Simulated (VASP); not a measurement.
Method: PBEsol GGA, VASP's PBE PAW potentials (set 64) (plane waves; VASP).

A VASP calculation is set up with these files.

### INCAR
```
ALGO = Normal
EDIFF = 1E-6
EDIFFG = -0.02
ENCUT = 620
GGA = PS
IBRION = 2
ISIF = 3
ISMEAR = 0
LASPH = T
LCHARG = F
LREAL = F
LWAVE = F
NELM = 100
NSW = 40
PREC = Accurate
PSTRESS = 100
SIGMA = 0.05
SYSTEM = KF
```

File POSCAR:
```
KF
1
   -0.0000000000     2.4931145890     2.4931145890
    2.4931145890    -0.0000000000     2.4931145890
    2.4931145890     2.4931145890    -0.0000000000
K F
1 1
Direct
  1.0000000000   0.0000000000   0.0000000000
  0.5000000000   0.5000000000   0.5000000000
```

File KPOINTS:
```
kpoints
0
Gamma
  9 9 9
```

POTCAR, in this order: K_sv F (PBE.64 set). Program: vasp_std.

Output

File OSZICAR:
```
       N       E                     dE             d eps       ncg     rms          rms(c)
DAV:   1     0.135993093976E+03    0.13599E+03   -0.97566E+03   840   0.153E+03
DAV:   2    -0.412521288522E+01   -0.14012E+03   -0.12667E+03  1036   0.365E+02
DAV:   3    -0.930268830453E+01   -0.51775E+01   -0.51537E+01  1076   0.679E+01
DAV:   4    -0.944383274215E+01   -0.14114E+00   -0.14103E+00  1220   0.975E+00
DAV:   5    -0.944586267114E+01   -0.20299E-02   -0.20298E-02  1108   0.101E+00    0.664E+00
DAV:   6    -0.837111069588E+01    0.10748E+01   -0.36657E+00   912   0.207E+01    0.556E+00
DAV:   7    -0.834764770573E+01    0.23463E-01   -0.11631E-01  1088   0.336E+00    0.338E+00
DAV:   8    -0.834226859642E+01    0.53791E-02   -0.44822E-02   940   0.261E+00    0.210E-01
DAV:   9    -0.834308823608E+01   -0.81964E-03   -0.67015E-03  1108   0.731E-01    0.112E-01
DAV:  10    -0.834338705113E+01   -0.29882E-03   -0.96517E-04   892   0.354E-01    0.552E-02
DAV:  11    -0.834346258592E+01   -0.75535E-04   -0.38165E-04   924   0.196E-01    0.305E-02
DAV:  12    -0.834344281237E+01    0.19774E-04   -0.10774E-04  1044   0.107E-01    0.648E-03
DAV:  13    -0.834344244966E+01    0.36271E-06   -0.41810E-06   924   0.229E-02
   1 F= -.64090431E+01 E0= -.64090431E+01  d E =-.640904E+01
```

File OUTCAR:
```
------------------------ aborting loop because EDIFF is reached ----------------------------------------
  FORCE on cell =-STRESS in cart. coord.  units (eV):
  Direction    XX          YY          ZZ          XY          YZ          ZX
  --------------------------------------------------------------------------------------
  Total        1.9721810      1.9721810      1.9721810      0.0000000     -0.0000000      0.0000000
  in kB      101.9531459    101.9531459    101.9531459      0.0000000     -0.0000000      0.0000000
  external PRESSURE =       1.9531459 kB  Pullay stress =     100.0000000 kB
  volume of cell :       30.99
      direct lattice vectors                 reciprocal lattice vectors
     0.000000000  2.493114589  2.493114589    -0.200552354  0.200552354  0.200552354
     2.493114589  0.000000000  2.493114589     0.200552354 -0.200552354  0.200552354
     2.493114589  2.493114589  0.000000000     0.200552354  0.200552354 -0.200552354
  FREE ENERGIE OF THE ION-ELECTRON SYSTEM (eV)
  ---------------------------------------------------
  free  energy   TOTEN  =        -8.3434424497 eV

  energy  without entropy=       -8.3434424497  energy(sigma->0) =       -8.34344245
  enthalpy is  TOTEN    =        -6.4090431177 eV   P V=        1.9343993319

 reached required accuracy - stopping structural energy minimisation
```
(Selected blocks of OUTCAR.)

The compound is KF in the rock salt structure. It was relaxed first under an external pressure of 10 GPa.
